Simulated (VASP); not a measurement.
A convergence study with VASP on Tb (hcp): a few settings are varied, all else stays as given below, so the limit is that of these other settings. The cell's lengths are 1 % over those of the tabulated start and one atom is moved, so it is off equilibrium.

```xyz
2
Lattice="1.8180 -3.1489 0.0000 1.8180 3.1489 0.0000 0.0000 0.0000 5.7469" Properties=species:S:1:pos:R:3 pbc="T T T"
Tb     1.8180     1.0496     1.4367
Tb     1.8786    -1.0496     4.3102
```

Level of theory: PBE GGA, VASP's PBE PAW potentials (set 64) (plane waves; VASP 6.6.1). The last row used: ADDGRID = .TRUE., 500 eV cut-off, 13×13×7 Γ-centred mesh, first-order Methfessel-Paxton smearing of 0.10 eV, potentials Tb_3.

The 4f electrons are frozen in the core of the lanthanide potential, so the 4f levels and their magnetism are missing.

| setting | E (eV/atom) | pressure (GPa) | largest force (eV/Å) | plane waves |
|---|---|---|---|---|
| ADDGRID = unset, ENCUT = 200, PREC = Low | -4.5452 | -0.86 | 0.054 | 436 |
| ADDGRID = unset, ENCUT = 200, PREC = Normal | -4.5443 | -0.89 | 0.055 | 436 |
| ADDGRID = .TRUE., ENCUT = 200, PREC = Normal | -4.5443 | -0.90 | 0.055 | 436 |
| ADDGRID = .TRUE., ENCUT = 200, PREC = Accurate | -4.5443 | -0.90 | 0.055 | 436 |
| ADDGRID = unset, ENCUT = 300, PREC = Low | -4.5521 | -0.65 | 0.057 | 790 |
| ADDGRID = unset, ENCUT = 300, PREC = Normal | -4.5517 | -0.67 | 0.055 | 790 |
| ADDGRID = .TRUE., ENCUT = 300, PREC = Normal | -4.5517 | -0.67 | 0.055 | 790 |
| ADDGRID = .TRUE., ENCUT = 300, PREC = Accurate | -4.5517 | -0.67 | 0.055 | 790 |
| ADDGRID = unset, ENCUT = 400, PREC = Low | -4.5525 | -0.64 | 0.054 | 1209 |
| ADDGRID = unset, ENCUT = 400, PREC = Normal | -4.5525 | -0.65 | 0.055 | 1209 |
| ADDGRID = .TRUE., ENCUT = 400, PREC = Normal | -4.5525 | -0.65 | 0.055 | 1209 |
| ADDGRID = .TRUE., ENCUT = 400, PREC = Accurate | -4.5525 | -0.65 | 0.055 | 1209 |
| ADDGRID = unset, ENCUT = 500, PREC = Low | -4.5528 | -0.64 | 0.056 | 1701 |
| ADDGRID = unset, ENCUT = 500, PREC = Normal | -4.5528 | -0.64 | 0.055 | 1701 |
| ADDGRID = .TRUE., ENCUT = 500, PREC = Normal | -4.5528 | -0.64 | 0.055 | 1701 |
| ADDGRID = .TRUE., ENCUT = 500, PREC = Accurate | -4.5528 | -0.64 | 0.055 | 1701 |

Left out are rungs that failed or repeat a setting and relaxations that didn't move; long series are thinned to 24 rows.

The compound is Tb in the hcp structure. The cell was not relaxed at this level, it is distorted from the ideal structure.
